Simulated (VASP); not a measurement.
Level of theory: PBE GGA with D3 dispersion (Becke-Johnson damping), VASP's PBE PAW potentials (set 64) (plane waves; VASP 6.6.1).

A VASP calculation is set up with these files.

### INCAR
```
! general
SYSTEM  = WSe2 on Ti
PREC    = Normal
ENCUT   = 350
LREAL   = Auto
LASPH   = .TRUE.
SYMPREC = 1E-4

! electronic loop
EDIFF   = 1E-6   ! SCF stop (eV)
NELM    = 100
NELMIN  = 4
ALGO    = Normal
LMAXMIX = 6

! smearing
ISMEAR  = 1   ! Methfessel-Paxton
SIGMA   = 0.1   ! width (eV)

! functional
GGA     = PE   ! PBE
IVDW    = 12   ! D3, Becke-Johnson

! output
LWAVE   = .FALSE.
LCHARG  = .FALSE.
LORBIT  = 11   ! lm-projected
LVHAR   = .TRUE.

! other
LDIPOL  = .TRUE.
IDIPOL  = 3
DIPOL   = 0.5 0.5 0.5
```

### POSCAR
```
WSe2 on Ti
1
    5.6811260000     0.0000000000     0.0000000000
   -2.8405630000     4.9200000000     0.0000000000
    0.0000000000     0.0000000000    28.2636800000
Ti W Se
16 3 6
Direct
  0.3400001766   0.1632653818   0.2753907691
  0.3298140298   0.1652730062   0.4363420926
  0.1666670000   0.3333330000   0.3491885113
  0.1666670000   0.3333330000   0.5135768634
  0.3367346182   0.6767357948   0.2753907691
  0.3347269938   0.6645420236   0.4363420926
  0.1677733967   0.8334188707   0.3552422354
  0.1771064625   0.8421394305   0.5180017679
  0.8232642052   0.1599998234   0.2753907691
  0.8354579764   0.1701859702   0.4363420926
  0.6656464739   0.3322266033   0.3552422354
  0.6650339680   0.3228935375   0.5180017679
  0.8333330000   0.6666670000   0.2805643788
  0.8333330000   0.6666670000   0.4425690081
  0.6665811293   0.8343535261   0.3552422354
  0.6578605695   0.8349660320   0.5180017679
  0.5020826542   0.3325211930   0.6641256716
  0.8304385388   0.9979173458   0.6641256716
  0.1674788070   0.6695614612   0.6641256716
  0.4984651157   0.6645620142   0.7236602196
  0.4951837462   0.6606179943   0.6026539898
  0.8354379858   0.3339031016   0.7236602196
  0.8393820057   0.3345657518   0.6026539898
  0.1660968984   0.0015348843   0.7236602196
  0.1654342482   0.0048162538   0.6026539898
```

File KPOINTS:
```
Automatic mesh
0
Gamma
5 5 1
0 0 0
```

POTCAR, in this order: Ti W Se (PBE.64 set). Program: vasp_std. Read from the step before: WAVECAR.

What VASP printed:

**OUTCAR**
```
 ion  position               nearest neighbor table
   1  0.340  0.163  0.275-   3 2.68   9 2.75   5 2.75  11 2.77   7 2.78  13 2.84  13 2.85   9 2.93
                             5 2.93
   2  0.330  0.165  0.436-   4 2.72   8 2.80   7 2.81  10 2.82   6 2.82  11 2.83  14 2.83  12 2.84
                            10 2.86   6 2.86  14 2.86   3 2.95
   3  0.167  0.333  0.349-   1 2.68   9 2.68   5 2.68  11 2.84  15 2.84   7 2.84  11 2.85   7 2.85
                            15 2.85   2 2.95  10 2.95   6 2.95
   4  0.167  0.333  0.514-   2 2.72  10 2.72   6 2.72  12 2.82   8 2.82  16 2.82  12 2.86  16 2.86
                             8 2.86
   5  0.337  0.677  0.275-   3 2.68   9 2.75   1 2.75   7 2.77  15 2.78  13 2.84  13 2.85   1 2.93
                             9 2.93
   6  0.335  0.665  0.436-   4 2.72  16 2.80  15 2.81  10 2.82   2 2.82   7 2.83  14 2.83   8 2.84
                             2 2.86  10 2.86  14 2.86   3 2.95
   7  0.168  0.833  0.355-  13 2.68   5 2.77   1 2.78   2 2.81   6 2.83  15 2.83  11 2.83   3 2.84
                             3 2.85  15 2.85  11 2.85  14 2.97
   8  0.177  0.842  0.518-  25 2.58  14 2.72  16 2.75  12 2.75   2 2.80   4 2.82   6 2.84   4 2.86
                            16 2.93  12 2.93
   9  0.823  0.160  0.275-   3 2.68   1 2.75   5 2.75  15 2.77  11 2.78  13 2.84  13 2.85   1 2.93
                             5 2.93
  10  0.835  0.170  0.436-   4 2.72  12 2.80  11 2.81   2 2.82   6 2.82  15 2.83  14 2.83  16 2.84
                             2 2.86   6 2.86  14 2.86   3 2.95
  11  0.666  0.332  0.355-  13 2.68   1 2.77   9 2.78  10 2.81   2 2.83  15 2.83   7 2.83   3 2.84
                             3 2.85   7 2.85  15 2.85  14 2.97
  12  0.665  0.323  0.518-  23 2.58  14 2.72   8 2.75  16 2.75  10 2.80   4 2.82   2 2.84   4 2.86
                            16 2.93   8 2.93
...
```

**OSZICAR**
```
       N       E                     dE             d eps       ncg     rms          rms(c)
DAV:   1    -0.182990675735E+03   -0.18299E+03   -0.27250E-01  1320   0.129E+00    0.149E+00
DAV:   2    -0.208515034996E+03   -0.25524E+02   -0.10407E+02  1344   0.296E+01    0.297E+01
DAV:   3    -0.182130868487E+03    0.26384E+02   -0.70627E+01  1192   0.222E+01    0.510E+00
DAV:   4    -0.182809584134E+03   -0.67872E+00   -0.11424E+01  1104   0.652E+00    0.948E-01
DAV:   5    -0.182938519726E+03   -0.12894E+00   -0.15922E+00  1184   0.240E+00    0.772E-01
DAV:   6    -0.182926518132E+03    0.12002E-01   -0.27724E-01  1056   0.160E+00    0.345E-01
DAV:   7    -0.182928238873E+03   -0.17207E-02   -0.35148E-02  1136   0.436E-01    0.266E-01
DAV:   8    -0.182928286063E+03   -0.47190E-04   -0.65752E-03  1128   0.255E-01    0.252E-01
DAV:   9    -0.182928037827E+03    0.24824E-03   -0.55479E-03  1064   0.205E-01    0.205E-01
DAV:  10    -0.182927694738E+03    0.34309E-03   -0.21225E-03  1128   0.130E-01    0.131E-01
DAV:  11    -0.182927631612E+03    0.63127E-04   -0.13140E-04   968   0.491E-02    0.113E-01
DAV:  12    -0.182927525663E+03    0.10595E-03   -0.42094E-04  1128   0.629E-02    0.998E-02
DAV:  13    -0.182927454090E+03    0.71572E-04   -0.34564E-04  1128   0.536E-02    0.807E-02
DAV:  14    -0.182927443376E+03    0.10715E-04   -0.44915E-05  1024   0.180E-02    0.729E-02
DAV:  15    -0.182927424836E+03    0.18539E-04   -0.72835E-05  1136   0.249E-02    0.597E-02
DAV:  16    -0.182927401857E+03    0.22979E-04   -0.10434E-04  1120   0.298E-02    0.416E-02
DAV:  17    -0.182927393582E+03    0.82750E-05   -0.28177E-05  1024   0.153E-02    0.274E-02
DAV:  18    -0.182927392410E+03    0.11717E-05   -0.71524E-06   864   0.773E-03    0.246E-02
DAV:  19    -0.182927390487E+03    0.19227E-05   -0.30872E-06   648   0.509E-03    0.181E-02
DAV:  20    -0.182927387459E+03    0.30284E-05   -0.78287E-06   832   0.796E-03    0.646E-03
DAV:  21    -0.182927387338E+03    0.12128E-06   -0.10794E-06   504   0.383E-03
   1 F= -.19574748E+03 E0= -.19574899E+03  d E =0.452143E-02
```

**OUTCAR**
```
------------------------ aborting loop because EDIFF is reached ----------------------------------------
 Edisp (eV)  -12.82009
  FORCE on cell =-STRESS in cart. coord.  units (eV):
  Direction    XX          YY          ZZ          XY          YZ          ZX
  --------------------------------------------------------------------------------------
  Total       0.63314     0.63314    -1.65378     0.00000     0.00000     0.00000
  in kB       1.28405     1.28405    -3.35397     0.00000     0.00000     0.00000
  external pressure =       -0.26 kB  Pullay stress =        0.00 kB
  volume of cell :      790.00
      direct lattice vectors                 reciprocal lattice vectors
     5.681126000  0.000000000  0.000000000     0.176021444  0.101626016  0.000000000
    -2.840563000  4.920000000  0.000000000     0.000000000  0.203252033  0.000000000
     0.000000000  0.000000000 28.263680000     0.000000000  0.000000000  0.035381097
 POSITION                                       TOTAL-FORCE (eV/Angst)
 -----------------------------------------------------------------------------------
      1.46782      0.80327      7.78356         0.028186     -0.044139     -0.012606
      1.40425      0.81314     12.33263         0.016200      0.028989      0.025500
      0.00000      1.64000      9.86935        -0.000000      0.000000     -0.028882
      0.00000      1.64000     14.51557        -0.000000      0.000000      0.019958
     -0.00928      3.32954      7.78356         0.024132      0.046479     -0.012606
      0.01395      3.26955     12.33263        -0.033205     -0.000465      0.025500
     -1.41424      4.10042     10.04045        -0.045908     -0.031978      0.061590
     -1.38599      4.14333     14.64064        -0.011159     -0.037088     -0.031063
      4.22258      0.78720      7.78356        -0.052318     -0.002340     -0.012606
      4.26292      0.83731     12.33263         0.017005     -0.028524      0.025500
      2.83791      1.63455     10.04045        -0.004740      0.055747      0.061590
      2.86094      1.58864     14.64064        -0.026540      0.028208     -0.031063
      2.84056      3.28000      7.92978        -0.000000      0.000000     -0.029390
      2.84056      3.28000     12.50863        -0.000000      0.000000     -0.011248
      1.41690      4.10502     10.04045         0.050648     -0.023768      0.061590
      1.36562      4.10803     14.64064         0.037699      0.008880     -0.031063
      1.90785      1.63600     18.77064         0.097383     -0.003500      0.017786
      1.88318      4.90975     18.77064        -0.051723     -0.082586      0.017786
     -0.95046      3.29424     18.77064        -0.045660      0.086086      0.017786
      0.94411      3.26965     20.45330         0.009872      0.012187     -0.061885
      0.93667      3.25024     17.03322        -0.004475      0.026545      0.017198
      3.79776      1.64280     20.45330        -0.015490      0.002456     -0.061885
      3.81828      1.64606     17.03322        -0.020751     -0.017148      0.017198
      0.93926      0.00755     20.45330         0.005618     -0.014643     -0.061885
      0.92617      0.02370     17.03322         0.025227     -0.009397      0.017198
 -----------------------------------------------------------------------------------
    total drift:                                0.000018      0.000025      0.032781
  FREE ENERGIE OF THE ION-ELECTRON SYSTEM (eV)
  ---------------------------------------------------
  free  energy   TOTEN  =      -195.7474787273 eV

  energy  without entropy=     -195.7520001551  energy(sigma->0) =     -195.74898587

 total charge

# of ion       s       p       d       tot
------------------------------------------
    1        0.588   0.469   2.450   3.506
    2        0.582   0.640   2.468   3.690
    3        0.583   0.642   2.505   3.730
    4        0.554   0.515   2.493   3.562
    5        0.588   0.469   2.450   3.506
    6        0.582   0.640   2.468   3.690
    7        0.589   0.647   2.492   3.728
    8        0.556   0.552   2.518   3.627
    9        0.588   0.469   2.450   3.506
   10        0.582   0.640   2.468   3.690
   11        0.589   0.647   2.492   3.728
   12        0.556   0.552   2.518   3.627
   13        0.590   0.502   2.468   3.559
   14        0.578   0.642   2.464   3.683
   15        0.589   0.647   2.492   3.728
   16        0.556   0.552   2.518   3.627
   17        0.521   0.590   4.205   5.316
   18        0.521   0.590   4.205   5.316
   19        0.521   0.590   4.205   5.316
   20        1.475   2.343   0.070   3.888
   21        1.458   2.362   0.095   3.915
   22        1.475   2.343   0.070   3.888
   23        1.458   2.362   0.095   3.915
   24        1.475   2.343   0.070   3.888
   25        1.458   2.362   0.095   3.915
--------------------------------------------------
tot         19.615  25.107  52.823  97.545
```
(Selected blocks of OUTCAR.)

OUTCAR:
```
 val. band max:        0.7583226879   @ k =   0.2000   0.2000   0.0000

 cond. band min:       0.8006008414   @ k =   0.4000  -0.0000   0.0000


 Fermi energy:         0.7610636210

 k-point     1 :       0.0000    0.0000    0.0000
  band No.  band energies     occupation
      1     -15.3654      2.00000
      2     -14.1786      2.00000
      3     -13.2334      2.00000
      4     -13.2334      2.00000
      5     -12.7024      2.00000
      6     -12.7024      2.00000
      7      -7.1067      2.00000
      8      -5.9768      2.00000
      9      -5.8350      2.00000
     10      -5.8350      2.00000
     11      -5.7995      2.00000
     12      -5.0839      2.00000
     13      -4.9512      2.00000
     14      -4.8044      2.00000
     15      -4.8044      2.00000
     16      -4.7813      2.00000
     17      -4.2809      2.00000
     18      -4.0109      2.00000
     19      -4.0109      2.00000
     20      -3.4238      2.00000
     21      -3.1520      2.00000
     22      -3.1520      2.00000
     23      -2.5395      2.00000
     24      -2.5395      2.00000
     25      -2.4774      2.00000
     26      -2.0242      2.00000
     27      -1.9036      2.00000
     28      -1.9036      2.00000
     29      -1.8669      2.00000
     30      -1.8364      2.00000
     31      -1.7200      2.00000
     32      -1.7200      2.00000
     33      -1.5953      2.00000
     34      -1.5953      2.00000
     35      -1.5709      2.00000
     36      -1.4778      2.00000
     37      -1.4778      2.00000
     38      -1.4256      2.00000
     39      -1.3101      2.00000
     40      -1.3101      2.00000
     41      -0.9954      2.00000
     42      -0.8947      2.00000
     43      -0.7687      2.00000
     44      -0.7687      2.00000
     45      -0.6488      2.00000
     46      -0.4644      2.00000
     47      -0.4111      2.00000
     48      -0.4111      2.00000
     49      -0.3669      2.00000
     50      -0.0024      2.00000
     51      -0.0024      2.00000
...
```

This is a single-point run with a converged SCF loop; forces of up to 0.1 eV/Å remain, so the geometry is not fully relaxed. The stack is a metal: the printed band edges lie in partly filled bands and mark no gap.  Unless said otherwise, spin-orbit coupling is left out, though it shifts the bands of the heavy elements here.

The cell is a stack of two materials on one in-plane lattice, with the titanium compressed in plane to fit WSe2.
